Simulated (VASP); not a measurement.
Method: LDA (Ceperley-Alder, Perdew-Zunger), VASP's LDA PAW potentials (set 64) (plane waves; VASP). For the first row: Settings: 520 eV cut-off, 7×7×7 Γ-centred mesh, Gaussian smearing of 0.050 eV, potentials Te Pb_d.

| system | energy (eV/atom) |
|---|---|
| PbTe (rock salt) | -4.3885 |
| Te atom | -0.4826 |
| Pb atom | -0.4580 |

Atoms are spin-polarised in a large box without symmetry, with the spin fixed by Hund's rule, and may not be in the lowest state of each functional; no zero-point energy is added.  Spin-orbit coupling is left out, which shifts such energies by up to tenths of an eV for the heavy elements here.

Problem. What is the cohesive energy per atom of PbTe?

Solution. The references average (1×(-0.4826) + 1×(-0.4580))/2 = -0.4703 eV, so the cohesive energy is -0.4703 − (-4.3885) = 3.918 eV/atom. Measured: 2.410 eV/atom at 0 K (as given by CRC Handbook of Chemistry and Physics, Standard Thermodynamic Properties of Chemical Substances; atomisation enthalpy at 298 K (2.397) less the gas atoms' H298-H0 (0.064; 5/2 kT for Te), plus the solid's thermal (0.066) and zero-point (0.012) energy from a Debye model with theta = 125 K fitted to S(298) = 110 J/(mol K); atoms in their measured spin-orbit ground levels; the uncertainty is an estimate of this correction alone).
